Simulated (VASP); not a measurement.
Method: PW91 GGA, VASP's PBE PAW potentials (set 64) (plane waves; VASP).

VASP input:

### POSCAR
```
InAs
1
    0.0000000000     3.0300088262     3.0300088262
    3.0300088262     0.0000000000     3.0300088262
    3.0300088262     3.0300088262     0.0000000000
In As
1 1
Direct
  0.0000000000   0.0000000000   0.0000000000
  0.2500000000   0.2500000000   0.2500000000
```

INCAR:
```
SYSTEM = InAs
PREC = Accurate
ENCUT = 520
EDIFF = 1E-7
NELM = 100
ALGO = Normal
LREAL = .FALSE.
LASPH = .TRUE.
ISMEAR = 1
SIGMA = 0.1
GGA = 91
LMAXMIX = 4
LWAVE = .FALSE.
LCHARG = .FALSE.
ISIF = 2
```

**KPOINTS**
```
K-points
0
gamma
 10 10 10
0 0 0
```

POTCAR, in this order: In_d As (PBE.64 set). Program: vasp_std.

Unless said otherwise, spin-orbit coupling is left out, though it shifts the bands of the heavy elements here.

Problem. Estimate the energy per atom (σ→0), pressure, band gap (on the k-mesh).

Solution. 
| Quantity | Result |
|---|---|
| energy per atom (σ→0) | -3.872 eV/atom |
| band gap (on the k-mesh) | none (metal, semimetal or under 0.01 eV) |
| pressure | 3.50 GPa |

**OSZICAR**
```
...
DAV:  10    -0.774447204510E+01   -0.82690E-04   -0.15838E-04  1903   0.165E-01    0.936E-02
DAV:  11    -0.774449935900E+01   -0.27314E-04   -0.93411E-05  1287   0.117E-01    0.686E-02
DAV:  12    -0.774450106740E+01   -0.17084E-05   -0.84865E-06  1322   0.274E-02    0.184E-02
DAV:  13    -0.774450118251E+01   -0.11510E-06   -0.14387E-06  1500   0.798E-03    0.121E-02
DAV:  14    -0.774450128502E+01   -0.10251E-06   -0.12060E-07  1145   0.392E-03    0.507E-03
DAV:  15    -0.774450145251E+01   -0.16749E-06   -0.38352E-08   731   0.272E-03    0.707E-04
DAV:  16    -0.774450148005E+01   -0.27545E-07   -0.85378E-09   671   0.952E-04
   1 F= -.77445015E+01 E0= -.77445890E+01  d E =0.262565E-03
```

The compound is InAs in the zinc blende structure. This cell is one point of a volume scan, at 0.94 of the reference volume.
